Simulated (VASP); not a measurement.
A cell of InAs (zinc blende) near equilibrium:

```xyz
2
Lattice="0.0000 3.0929 3.0929 3.0929 0.0000 3.0929 3.0929 3.0929 0.0000" Properties=species:S:1:pos:R:3 pbc="T T T"
In     0.0000     0.0000     0.0000
As     1.5465     1.5465     1.5465
```

All values below come from PBE GGA, VASP's PBE PAW potentials (set 64) (plane waves; VASP).

```json
[
 {"run": "as it is", "ΔE (meV/atom)": "0.0", "σxx": "0.07", "σyy": "0.07", "σzz": "0.07", "largest shear component, with its sign (GPa)": "0.00"},
 {"run": "after one change", "ΔE (meV/atom)": "0.5", "σxx": "-0.30", "σyy": "-0.62", "σzz": "-0.30", "largest shear component, with its sign (GPa)": "0.00"}
]
```
Stress is in GPa, positive when the cell is compressed.

Q: What was changed between the two runs?
A) biaxial strain of -2.0 % in the yz plane
B) uniaxial strain of +1.0 % along y
C) biaxial strain of +4.0 % in the yz plane

A: B, uniaxial strain of +1.0 % along y

The compound is InAs in the zinc blende structure.
